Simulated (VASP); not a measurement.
Calculation: PBE GGA, VASP's PBE PAW potentials (set 64) (plane waves; VASP 6.6.1).

The input files of a VASP run:

File POSCAR:
```
Eu
1
   -2.2281970000     2.2983210000     2.2412610000
    2.2281970000    -2.2983210000     2.2412610000
    2.2281970000     2.2983210000    -2.2412610000
Eu
1
Direct
  0.0000000000   0.0000000000   0.0000000000
```

### INCAR
```
ALGO = Normal
EDIFF = 1E-6
ENCUT = 400
GGA = PE
ISIF = 2
ISMEAR = 1
LASPH = .True.
LCHARG = .False.
LMAXMIX = 6
LREAL = .False.
LWAVE = .False.
NBANDS = 12
NELM = 100
PREC = Accurate
SIGMA = 0.1
SYSTEM = Eu
```

**KPOINTS**
```
Automatic mesh
0
Gamma
10 10 10
0 0 0
```

POTCAR, in this order: Eu_2 (PBE.64 set). Program: vasp_std.

The 4f electrons are frozen in the core of the lanthanide potential, so 4f levels, which can set the real gap, and their magnetism are missing.

Task: What does the run give for the energy per atom (σ→0), band gap (on the k-mesh)?

Result: 
```yaml
energy per atom (σ→0): -1.857 eV/atom
band gap (on the k-mesh): none (metal, semimetal or under 0.01 eV)
```

File OSZICAR:
```
...
DAV:   4    -0.183805489271E+01   -0.33843E-02   -0.33817E-02  5804   0.113E+00
DAV:   5    -0.183807278299E+01   -0.17890E-04   -0.17890E-04  5412   0.739E-02    0.666E+00
DAV:   6    -0.185026254776E+01   -0.12190E-01   -0.13155E-03  5508   0.277E-01    0.397E+00
DAV:   7    -0.185716335373E+01   -0.69008E-02   -0.33522E-03  6032   0.412E-01    0.580E-02
DAV:   8    -0.185719374235E+01   -0.30389E-04   -0.10474E-04  6520   0.600E-02    0.132E-02
DAV:   9    -0.185720004662E+01   -0.63043E-05   -0.80575E-06  6372   0.158E-02    0.531E-03
DAV:  10    -0.185719980858E+01    0.23804E-06   -0.12419E-06  5836   0.637E-03
   1 F= -.18571998E+01 E0= -.18571737E+01  d E =-.783480E-04
```

The compound is Eu in the bcc structure. The cell was not relaxed at this level; it is strained from cubic to body-centred orthorhombic (Immm). The run is one of a series of settings (NBANDS = 12 against the base run), some of them coarse on purpose.
